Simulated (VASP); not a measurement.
Method: LDA (Ceperley-Alder, Perdew-Zunger), VASP's LDA PAW potentials (set 64) (plane waves; VASP).

VASP ran on this input.

File KPOINTS:
```
k-points along high-symmetry lines
10
Line-mode
Reciprocal
  0.000000   0.000000   0.000000 ! GAMMA
  0.500000  -0.000000   0.000000 ! M

  0.500000  -0.000000   0.000000 ! M
  0.333333   0.333333   0.000000 ! K

  0.333333   0.333333   0.000000 ! K
  0.000000   0.000000   0.000000 ! GAMMA

  0.000000   0.000000   0.000000 ! GAMMA
  0.000000   0.000000   0.500000 ! A

  0.000000   0.000000   0.500000 ! A
  0.500000  -0.000000   0.500000 ! L

  0.500000  -0.000000   0.500000 ! L
  0.333333   0.333333   0.500000 ! H

  0.333333   0.333333   0.500000 ! H
  0.000000   0.000000   0.500000 ! A

  0.500000  -0.000000   0.500000 ! L
  0.500000  -0.000000   0.000000 ! M

  0.333333   0.333333   0.500000 ! H
  0.333333   0.333333   0.000000 ! K
```

File POSCAR:
```
ZrS2
5.6275920
  0.3200448500  -0.5543339446   0.0000000000
  0.3200448500   0.5543339446   0.0000000000
  0.0000000000   0.0000000000   0.9999999670
Zr S
1 2
Cartesian
  0.0000000000   0.0000000000   0.0000000000
  0.3200448500   0.1847783511   0.2573721936
  0.3200448500  -0.1847783511   0.7426277734
```

INCAR:
```
SYSTEM = ZrS2
PREC = Accurate
ENCUT = 400
EDIFF = 1E-7
NELM = 100
ALGO = Normal
LREAL = .FALSE.
LASPH = .TRUE.
ISMEAR = 0
SIGMA = 0.05
LMAXMIX = 4
LWAVE = .FALSE.
LCHARG = .FALSE.
LORBIT = 11
ICHARG = 11
```

POTCAR, in this order: Zr_sv S (LDA.64 set). Program: vasp_std. Read from the step before: CHGCAR.

Output of the run:

**OUTCAR**
```
 ion  position               nearest neighbor table
   1  0.000  0.000  0.000-   2 2.53   3 2.53   3 2.53   2 2.53   3 2.53   2 2.53
   2  0.333  0.667  0.257-   1 2.53   1 2.53   1 2.53
   3  0.667  0.333  0.743-   1 2.53   1 2.53   1 2.53
  LATTYP: Found a hexagonal cell.
 ALAT       =     3.6021636932
 C/A-ratio  =     1.5622809771
 Subroutine PRICEL returns:
 Original cell was already a primitive cell.
 Subroutine GETGRP returns: Found 12 space group operations
The static configuration has the point symmetry D_3d.
The dynamic configuration has the point symmetry D_3d.
 Subroutine INISYM returns: Found 12 space group operations
   k-points           NKPTS =     90   k-points in BZ     NKDIM =     90   number of bands    NBANDS=     16
   number of dos      NEDOS =    301   number of ions     NIONS =      3
   total plane-waves  NPLWV =  23040
   dimension x,y,z NGX =    24 NGY =   24 NGZ =   40
   dimension x,y,z NGXF=    48 NGYF=   48 NGZF=   80
   ions per type =               1   2
   PREC   = accura    normal or accurate (medium, high low for compatibility)
   ISTART =      0    job   : 0-new  1-cont  2-samecut
   ICHARG =     11    charge: 1-file 2-atom 10-const
   ISPIN  =      1    spin polarized calculation?
   LNONCOLLINEAR =      F non collinear calculations
   LSORBIT =      F    spin-orbit coupling
   INIWAV =      1    electr: 0-lowe 1-rand  2-diag
   ENCUT  =  400.0 eV  29.40 Ry    5.42 a.u.   5.87  5.87  9.18*2*pi/ulx,y,z
   NELM   =    100;   NELMIN=  2; NELMDL= -5     # of ELM steps
   EDIFF  = 0.1E-06   stopping-criterion for ELM
   LREAL  =      F    real-space projection
   NLSPLINE    = F    spline interpolate recip. space projectors
   LMAXMIX     =    4 max onsite mixed and CHGCAR
   VOSKOWN=      0    Vosko Wilk Nusair interpolation
   EDIFFG = 0.1E-05   stopping-criterion for IOM
   NSW    =      0    number of steps for IOM
   NBLOCK =      1;   KBLOCK =      1    inner block; outer block
   IBRION =     -1    ionic relax: 0-MD 1-quasi-New 2-CG
   NFREE  =      0    steps in history (QN), initial steepest desc. (CG)
   ISIF   =      2    stress and relaxation
   ISYM   =      2    0-nonsym 1-usesym 2-fastsym
   TEIN   =    0.0    initial temperature
   TEBEG  =    0.0;   TEEND  =   0.0 temperature during run
   SMASS  =  -3.00    Nose mass-parameter (am)
   PSTRESS=    0.0 pullay stress
   NELECT =      24.0000    total number of electrons
   EFERMI =   0.00;   METHOD = LEGACY
   ISMEAR =     0;   SIGMA  =   0.05  broadening in eV -4-tet -1-fermi 0-gaus
   IALGO  =     38    algorithm
   LDIAG  =      T    sub-space diagonalisation (order eigenvalues)
   IMIX   =      4    mixing-type and parameters
     AMIX     =   0.40;   BMIX     =  1.00
     AMIX_MAG =   1.60;   BMIX_MAG =  1.00
     AMIN     =   0.10
   GGA     = CA    functional components
   VOSKOWN =     0    Vosko Wilk Nusair interpolation
   LHFCALC =     F    Hartree Fock is set to
   LHFONE  =     F    Hartree Fock one center treatment
   AEXX    =    0.0000 exact exchange contribution
   IVDW    =     0    specifies the selected vdW correction
   LEPSILON=     F    determine dielectric tensor
   LRPA    =     F    only Hartree local field effects (RPA)
  energy-cutoff  :      400.00
  volume of cell :       63.24
      direct lattice vectors                 reciprocal lattice vectors
     1.801081837 -3.119565272  0.000000000     0.277610928 -0.160278743  0.000000000
     1.801081837  3.119565272  0.000000000     0.277610928  0.160278743  0.000000000
     0.000000000  0.000000000  5.627591814     0.000000000  0.000000000  0.177695901
 k-point     1 :   0.0000 0.0000 0.0000  plane waves:    1105
 k-point     2 :   0.0556 0.0000 0.0000  plane waves:    1125
 k-point     3 :   0.1111 0.0000 0.0000  plane waves:    1130
 k-point     4 :   0.1667 0.0000 0.0000  plane waves:    1142
 k-point     5 :   0.2222 0.0000 0.0000  plane waves:    1152
 k-point     6 :   0.2778 0.0000 0.0000  plane waves:    1144
 k-point     7 :   0.3333 0.0000 0.0000  plane waves:    1158
 k-point     8 :   0.3889 0.0000 0.0000  plane waves:    1150
...
```

**OSZICAR**
```
       N       E                     dE             d eps       ncg     rms          rms(c)
DAV:   1     0.143471270004E+03    0.14347E+03   -0.10912E+04  2888   0.115E+03
DAV:   2    -0.153237805651E+02   -0.15880E+03   -0.15719E+03  3928   0.291E+02
DAV:   3    -0.226292798729E+02   -0.73055E+01   -0.72293E+01  4976   0.569E+01
DAV:   4    -0.227628113715E+02   -0.13353E+00   -0.13350E+00  3816   0.716E+00
DAV:   5    -0.227666891601E+02   -0.38778E-02   -0.38777E-02  4568   0.931E-01
DAV:   6    -0.227667345250E+02   -0.45365E-04   -0.45364E-04  3944   0.114E-01
DAV:   7    -0.227667357081E+02   -0.11831E-05   -0.11835E-05  4568   0.137E-02
DAV:   8    -0.227667357216E+02   -0.13425E-07   -0.13321E-07  3648   0.174E-03
   1 F= -.22766736E+02 E0= -.22766736E+02  d E =-.914358E-11
```

### OUTCAR
```
 val. band max:        5.5650171846   @ k =   0.0000   0.0000   0.0000

 cond. band min:       6.0145960108   @ k =   0.5000   0.0000   0.5000



 k-point     1 :       0.0000    0.0000    0.0000
  band No.  band energies     occupation
      1     -43.2281      2.00000
      2     -21.4910      2.00000
      3     -21.3099      2.00000
      4     -21.3099      2.00000
      5      -7.6280      2.00000
      6      -5.8280      2.00000
      7       0.4451      2.00000
      8       2.4283      2.00000
      9       2.4283      2.00000
     10       5.2918      2.00000
     11       5.2918      2.00000
     12       5.5650      2.00000
     13       6.8239      0.00000
     14       6.8239      0.00000
     15       7.5345      0.00000
     16      10.1759      0.00000

 k-point     2 :       0.0556    0.0000    0.0000
  band No.  band energies     occupation
      1     -43.2274      2.00000
      2     -21.4888      2.00000
      3     -21.3203      2.00000
      4     -21.3122      2.00000
      5      -7.5919      2.00000
      6      -5.8393      2.00000
      7       0.4933      2.00000
      8       2.3955      2.00000
      9       2.4503      2.00000
     10       5.0288      2.00000
     11       5.1709      2.00000
     12       5.5556      2.00000
     13       6.8797      0.00000
     14       6.9561      0.00000
     15       7.5667      0.00000
     16      10.0263      0.00000

 k-point     3 :       0.1111    0.0000    0.0000
  band No.  band energies     occupation
      1     -43.2251      2.00000
      2     -21.4824      2.00000
      3     -21.3499      2.00000
      4     -21.3185      2.00000
      5      -7.4864      2.00000
      6      -5.8717      2.00000
      7       0.6347      2.00000
      8       2.3147      2.00000
      9       2.5120      2.00000
     10       4.4256      2.00000
     11       4.9035      2.00000
     12       5.4931      2.00000
     13       6.9031      0.00000
     14       7.2520      0.00000
...
```

The density is held fixed in this step, so its total energy and stress have no physical meaning.

The compound is ZrS2 in the 1T layered structure. It was relaxed first, which changed the volume by -6 %.
